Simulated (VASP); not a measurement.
# Rb: Rb into a neighbouring Rb vacancy

Wanted: the minimum-energy path in Rb for this move: Rb into a neighbouring Rb vacancy.

Method: PBEsol; plane waves and PAW (Rb_pv), in VASP 6.6.1.

**1. The host crystal**

It takes space group Im-3m (No. 229, cubic). Conventional cell: a = 5.590 Å, b = 5.590 Å, c = 5.590 Å, α = 90.00°, β = 90.00°, γ = 90.00°. Nearest to Rb lie 8 Rb at 4.84 Å.

Structure file:

```
Rb
1.0
    -2.79500    2.79500    2.79500
     2.79500   -2.79500    2.79500
     2.79500    2.79500   -2.79500
Rb
1
Direct
  0.00000 0.00000 0.00000
```

**2. Relax the host**

The later steps need the crystal at this functional's own lattice; a raised cutoff keeps the stress reliable while the cell changes.

File INCAR:

```
SYSTEM = Rb
PREC = Accurate
ENCUT = 350
EDIFF = 1E-06
NELM = 120
ISMEAR = 1
SIGMA = 0.15
LREAL = .FALSE.
ALGO = Normal
GGA = PS
NBANDS = 9
LORBIT = 11
LWAVE = .FALSE.
LCHARG = .FALSE.
KPAR = 6
IBRION = 2
NSW = 40
ISIF = 3
EDIFFG = -0.02
POTIM = 0.4
```

File POSCAR:

```
Rb
1.0
   -2.7950000000      2.7950000000      2.7950000000
    2.7950000000     -2.7950000000      2.7950000000
    2.7950000000      2.7950000000     -2.7950000000
Rb
1
Direct
    0.0000000000      0.0000000000      0.0000000000
```

File KPOINTS:

```
Automatic mesh
0
Gamma
8 8 8
0 0 0
```

Potentials, in the order of the species: Rb_pv (PBE family, release 64).

Started as:

```bash
mpirun -np 6 vasp_std
```

What it wrote:

```text
[banner, memory and clock lines left out]
running    6 mpi-ranks, on    1 nodes
 distrk:  each k-point on    1 cores,    6 groups
 distr:  one band on    1 cores,    1 groups

 POSCAR found type information on POSCAR Rb
 POSCAR found :  1 types and       1 ions
|                                                                             |
|           W    W    AA    RRRRR   N    N  II  N    N   GGGG   !!!           |
|           W    W   A  A   R    R  NN   N  II  NN   N  G    G  !!!           |
|           W    W  A    A  R    R  N N  N  II  N N  N  G       !!!           |
|           W WW W  AAAAAA  RRRRR   N  N N  II  N  N N  G  GGG   !            |
|           WW  WW  A    A  R   R   N   NN  II  N   NN  G    G                |
|           W    W  A    A  R    R  N    N  II  N    N   GGGG   !!!           |
|                                                                             |
|     For optimal performance we recommend to set                             |
|       NCORE = 2 up to number-of-cores-per-socket                            |
|     NCORE specifies how many cores store one orbital (NPAR=cpu/NCORE).      |
|     This setting can greatly improve the performance of VASP for DFT.       |
|     The default, NCORE=1 might be grossly inefficient on modern             |
|     multi-core architectures or massively parallel machines. Do your        |
|     Unfortunately you need to use the default for GW and RPA                |
|     calculations (for HF NCORE is supported but not extensively tested      |
|     yet).                                                                   |
|                                                                             |

|                                                                             |
|               ----> ADVICE to this user running VASP <----                  |
|                                                                             |
|     You enforced a specific xc type in the INCAR file but a different       |
|     [... a line on the potential file left out ...]
|     I HOPE YOU KNOW WHAT YOU ARE DOING!                                     |
|                                                                             |

 LDA part: xc-table for (Slater+PW92), standard interpolation
 POSCAR, INCAR and KPOINTS ok, starting setup
 FFT: planning ... GRIDC
 FFT: planning ... GRID_SOFT
 FFT: planning ... GRID
 WAVECAR not read
 entering main loop
       N       E                     dE             d eps       ncg     rms          rms(c)
DAV:   1     0.801789178580E+01    0.80179E+01   -0.21809E+03   522   0.371E+02
DAV:   2    -0.962199559713E+00   -0.89801E+01   -0.89687E+01   712   0.617E+01
DAV:   3    -0.998888328869E+00   -0.36689E-01   -0.36674E-01   699   0.372E+00
DAV:   4    -0.998963853956E+00   -0.75525E-04   -0.75522E-04   689   0.163E-01
DAV:   5    -0.998963996442E+00   -0.14249E-06   -0.14246E-06   632   0.641E-03    0.168E+00
DAV:   6    -0.998661387115E+00    0.30261E-03   -0.16806E-03   610   0.239E-01    0.105E+00
DAV:   7    -0.999004254867E+00   -0.34287E-03   -0.38575E-03   569   0.364E-01    0.516E-02
DAV:   8    -0.999040593779E+00   -0.36339E-04   -0.11101E-04   560   0.729E-02    0.110E-02
DAV:   9    -0.999047151753E+00   -0.65580E-05   -0.79445E-06   606   0.190E-02    0.415E-03
DAV:  10    -0.999046874004E+00    0.27775E-06   -0.28073E-06   563   0.981E-03
   1 F= -.99904687E+00 E0= -.99796938E+00  d E =-.999047E+00
 curvature:   0.00 expect dE= 0.000E+00 dE for cont linesearch  0.000E+00
 trial: gam= 0.00000 g(F)=  0.751E-63 g(S)=  0.151E-04 ort = 0.000E+00 (trialstep = 0.100E+01)
 search vector abs. value=  0.151E-04
 reached required accuracy - stopping structural energy minimisation
```

The job ended after 2 s (6 MPI ranks of Intel Xeon 6975P-C (Granite Rapids), shared host; peak memory 0.95 GiB).

The logs omit lines about the potential files and the build; timing stands in the text.

OUTCAR, selected parts (step 2):

```text
ion  position               nearest neighbor table
   1  0.000  0.000  0.000-

  LATTYP: Found a body centered cubic cell.
 ALAT       =     5.5900000000

 Subroutine GETGRP returns: Found 48 space group operations
 (whereof 48 operations were pure point group operations)

The static configuration has the point symmetry O_h .

 Found     29 irreducible k-points:

   k-points           NKPTS =     29   k-points in BZ     NKDIM =     29   number of bands    NBANDS=      9

   dimension x,y,z NGX =    30 NGY =   30 NGZ =   30
   dimension x,y,z NGXF=    60 NGYF=   60 NGZF=   60

   ENCUT  =  350.0 eV  25.72 Ry    5.07 a.u.   7.38  7.38  7.38*2*pi/ulx,y,z

   NELECT =       7.0000    total number of electrons

 k-points in reciprocal lattice and weights: Automatic mesh
   0.00000000  0.00000000  0.00000000       0.002
   0.12500000  0.00000000  0.00000000       0.023
   0.25000000  0.00000000  0.00000000       0.023
   0.37500000  0.00000000  0.00000000       0.023
   0.50000000  0.00000000  0.00000000       0.012
   0.12500000  0.12500000  0.00000000       0.047
   0.25000000  0.12500000  0.00000000       0.094
   0.37500000  0.12500000 -0.00000000       0.094
   0.25000000  0.25000000  0.00000000       0.047
[...]
0.50000000  0.50000000  0.37500000       0.023
   0.50000000  0.50000000  0.50000000       0.002

 average (electrostatic) potential at core
       1 -17.4365

 E-fermi :  -1.0830

 k-point     1 :       0.0000    0.0000    0.0000
  band No.  band energies     occupation
      1     -13.9867      2.00000
      2     -13.9867      2.00000
      3     -13.9867      2.00000
      4      -3.1441      2.00000
      5       2.6102      0.00000
      6       2.6102      0.00000
      7       2.6102      0.00000
      8       3.5924      0.00000
      9       3.5924      0.00000

 k-point     2 :       0.1250    0.0000    0.0000
  band No.  band energies     occupation
      1     -14.0034      2.00000
      2     -13.9921      2.00000
      3     -13.9867      2.00000
      4      -2.9527      2.00000
      5       2.2890      0.00000
      6       2.3647      0.00000
      7       2.7909      0.00000
      8       3.3284      0.00000
      9       3.5324      0.00000

 k-point     3 :       0.2500    0.0000    0.0000
  band No.  band energies     occupation
      1     -14.0432      2.00000
      2     -14.0052      2.00000
      3     -13.9867      2.00000
      4      -2.4080      2.00000
      5       1.3835     -0.00000
      6       1.9269      0.00000
      7       3.3201      0.00000
      8       3.4084      0.00000
      9       3.5174      0.00000

  Total       -0.0114388     -0.0114388     -0.0114388     -0.0000000     -0.0000000     -0.0000000
  in kB       -0.2098393     -0.2098393     -0.2098393     -0.0000000     -0.0000000     -0.0000000
  external PRESSURE =      -0.2098393 kB  Pullay stress =       0.0000000 kB

  energy-cutoff  :      350.00
  volume of cell :       87.34
      direct lattice vectors                 reciprocal lattice vectors
    -2.795000000  2.795000000  2.795000000     0.000000000  0.178890877  0.178890877
     2.795000000 -2.795000000  2.795000000     0.178890877  0.000000000  0.178890877
     2.795000000  2.795000000 -2.795000000     0.178890877  0.178890877  0.000000000

 POSITION                                       TOTAL-FORCE (eV/Angst)
 -----------------------------------------------------------------------------------
      0.00000      0.00000      0.00000        -0.000000      0.000000      0.000000
 -----------------------------------------------------------------------------------
    total drift:                               -0.000000     -0.000000      0.000000

  FREE ENERGIE OF THE ION-ELECTRON SYSTEM (eV)
  ---------------------------------------------------
  free  energy   TOTEN  =        -0.9990468740 eV

  energy  without entropy=       -0.9958143998  energy(sigma->0) =       -0.99796938

 reached required accuracy - stopping structural energy minimisation

 total charge
# of ion       s       p       d       tot
------------------------------------------
    1        0.148   5.948   0.013   6.109

[... 3 further parts left out ...]
```

CONTCAR:

```
Rb
   1.00000000000000
    -2.7949999999999999    2.7949999999999999    2.7949999999999999
     2.7949999999999999   -2.7949999999999999    2.7949999999999999
     2.7949999999999999    2.7949999999999999   -2.7949999999999999
  Rb
     1
Direct
     0.0000000000000000    0.0000000000000000    0.0000000000000000
```

This run has no spin polarisation. Its electron count is odd, so without a moment it is a metal by construction. The k-mesh is coarse for a metal. The PAW data sets were made with PBE, which is usual practice but a small mismatch for other functionals. The run keeps the 48 symmetry operations of its start, so it cannot find a distortion of lower symmetry.

Little changed from the start: no atom moved by 0.005 Å and no cell edge by 0.1 %.

This step gave:

| Item | Value |
| --- | --- |
| electronic cycles | 10 |
| electrons | 7 |
| free energy (TOTEN) | -0.9990 eV |
| energy at zero smearing | -0.9980 eV |
| Fermi energy | -1.083 eV |
| metallic | yes |

The start already met the threshold, so nothing moved.

(Continued in part 2 of 5.)

[Lines on the potential files, build, host, timing and source positions are cut from VASP's logs without a mark.]

[Logs are printed without paths, hosts, clocks, repeated set-up lines and the standing remarks that a program may print on its own settings, such as how far it seeks lower states.]

[Hosts, paths, dates, database ids (printed as entryN), source tags and the programs' standing remarks are cut or masked in the printed files.]

[Runs that stopped without an error message from VASP are left out.]
